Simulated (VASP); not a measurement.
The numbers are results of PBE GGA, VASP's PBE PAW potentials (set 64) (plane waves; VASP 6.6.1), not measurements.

Input for VASP

INCAR:
```
LREAL=F   ! projection in real space or not
ISMEAR=1
ISIF=2   ! forces and stress, cell fixed
NELM=100   ! most electronic steps
LWAVE=F
LCHARG=F
ENCUT=480   ! plane-wave cut-off (eV)
ALGO=Normal   ! blocked Davidson
SYSTEM=Dy
GGA=PE   ! PBE
LASPH=T   ! aspherical one-centre terms
PREC=Accurate
SIGMA=0.1
EDIFF=1E-7   ! SCF stop (eV)
LMAXMIX=6
```

File KPOINTS:
```
Automatic mesh
0
Gamma
10 10 6
0 0 0
```

**POSCAR**
```
Dy
1
    1.8693862977    -3.2378718343     0.0000000000
    1.8693862977     3.2378718343     0.0000000000
    0.0000000000     0.0000000000     5.5907981528
Dy
2
Direct
  0.3333330000   0.6666670000   0.2500000000
  0.6666670000   0.3333330000   0.7500000000
```

POTCAR, in this order: Dy_3 (PBE.64 set). Program: vasp_std.

What VASP printed:

File OSZICAR:
```
       N       E                     dE             d eps       ncg     rms          rms(c)
DAV:   1     0.466853951288E+02    0.46685E+02   -0.84030E+03  1456   0.116E+03
DAV:   2    -0.582719465433E+01   -0.52513E+02   -0.51269E+02  1496   0.295E+02
DAV:   3    -0.890585766659E+01   -0.30787E+01   -0.28234E+01  2017   0.384E+01
DAV:   4    -0.903570400329E+01   -0.12985E+00   -0.12742E+00  1976   0.857E+00
DAV:   5    -0.903962337971E+01   -0.39194E-02   -0.39210E-02  2061   0.101E+00    0.228E+01
DAV:   6    -0.903558458063E+01    0.40388E-02   -0.27429E-02  2179   0.150E+00    0.137E+01
DAV:   7    -0.904175821878E+01   -0.61736E-02   -0.50513E-02  2166   0.208E+00    0.249E-01
DAV:   8    -0.904139906599E+01    0.35915E-03   -0.28782E-03  1841   0.449E-01    0.573E-02
DAV:   9    -0.904141905139E+01   -0.19985E-04   -0.21545E-04  1969   0.136E-01    0.334E-02
DAV:  10    -0.904141250060E+01    0.65508E-05   -0.40419E-05  1963   0.500E-02    0.459E-02
DAV:  11    -0.904141328717E+01   -0.78657E-06   -0.55356E-06  1801   0.191E-02    0.128E-03
DAV:  12    -0.904141351969E+01   -0.23252E-06   -0.43306E-07  1654   0.624E-03    0.302E-03
DAV:  13    -0.904141340775E+01    0.11193E-06   -0.39843E-08   988   0.184E-03    0.189E-04
DAV:  14    -0.904141341470E+01   -0.69424E-08   -0.60571E-09   958   0.893E-04
   1 F= -.90414134E+01 E0= -.90424862E+01  d E =0.321836E-02
```

File OUTCAR:
```
------------------------ aborting loop because EDIFF is reached ----------------------------------------
  FORCE on cell =-STRESS in cart. coord.  units (eV):
  Direction    XX          YY          ZZ          XY          YZ          ZX
  --------------------------------------------------------------------------------------
  Total       -1.1755709     -1.1755708     -0.4893635      0.0000000     -0.0000000      0.0000000
  in kB      -27.8289547    -27.8289510    -11.5845632      0.0000000     -0.0000000      0.0000000
  external PRESSURE =     -22.4141563 kB  Pullay stress =       0.0000000 kB
  volume of cell :       67.68
      direct lattice vectors                 reciprocal lattice vectors
     1.869386298 -3.237871834  0.000000000     0.267467457 -0.154422419  0.000000000
     1.869386298  3.237871834  0.000000000     0.267467457  0.154422419  0.000000000
     0.000000000  0.000000000  5.590798153     0.000000000  0.000000000  0.178865338
 POSITION                                       TOTAL-FORCE (eV/Angst)
 -----------------------------------------------------------------------------------
      1.86939      1.07929      1.39770        -0.000000     -0.000000      0.000000
      1.86939     -1.07929      4.19310         0.000000      0.000000      0.000000
 -----------------------------------------------------------------------------------
    total drift:                                0.000000      0.000107     -0.000011
  FREE ENERGIE OF THE ION-ELECTRON SYSTEM (eV)
  ---------------------------------------------------
  free  energy   TOTEN  =        -9.0414134147 eV

  energy  without entropy=       -9.0446317746  energy(sigma->0) =       -9.04248620
```
(Selected blocks of OUTCAR.)

File OUTCAR:
```
 val. band max:        2.7686248461   @ k =   0.4000   0.0000   0.1667

 cond. band min:       2.8173988935   @ k =   0.3000   0.1000   0.1667


 Fermi energy:         2.7911974129

 k-point     1 :       0.0000    0.0000    0.0000
  band No.  band energies     occupation
      1     -20.9504      2.00000
      2     -20.4986      2.00000
      3     -20.4986      2.00000
      4     -20.3859      2.00000
      5     -20.3859      2.00000
      6     -20.3130      2.00000
      7      -2.1781      2.00000
      8       0.8350      2.00000
      9       4.1524     -0.00000
     10       4.4756     -0.00000
     11       4.4756     -0.00000
     12       5.2146      0.00000
     13       5.2257      0.00000

 k-point     2 :       0.1000   -0.0000    0.0000
  band No.  band energies     occupation
      1     -20.9330      2.00000
      2     -20.5274      2.00000
      3     -20.5097      2.00000
      4     -20.4173      2.00000
      5     -20.3888      2.00000
      6     -20.3234      2.00000
      7      -1.9660      2.00000
      8       1.0301      2.00000
      9       3.8727     -0.00000
     10       4.0291     -0.00000
     11       4.6759     -0.00000
     12       4.9834      0.00000
     13       5.1815      0.00000

 k-point     3 :       0.2000   -0.0000    0.0000
  band No.  band energies     occupation
      1     -20.8841      2.00000
      2     -20.6035      2.00000
      3     -20.5376      2.00000
      4     -20.4970      2.00000
      5     -20.3974      2.00000
      6     -20.3539      2.00000
      7      -1.3678      2.00000
      8       1.5149      2.00000
      9       3.2364     -0.00000
     10       3.3561     -0.00000
     11       4.5419     -0.00000
     12       4.7922      0.00000
     13       4.8797      0.00000

 k-point     4 :       0.3000   -0.0000    0.0000
  band No.  band energies     occupation
      1     -20.8131      2.00000
      2     -20.6988      2.00000
      3     -20.5904      2.00000
...
```

The 4f electrons are frozen in the core of the lanthanide potential, so 4f levels and their magnetism are missing. Dy is a metal: the space between the printed valence and conduction band edges comes from the finite k-mesh and is no band gap.

The compound is Dy in the hcp structure. This cell was stretched on purpose by 3% in the basal plane, with c held fixed.
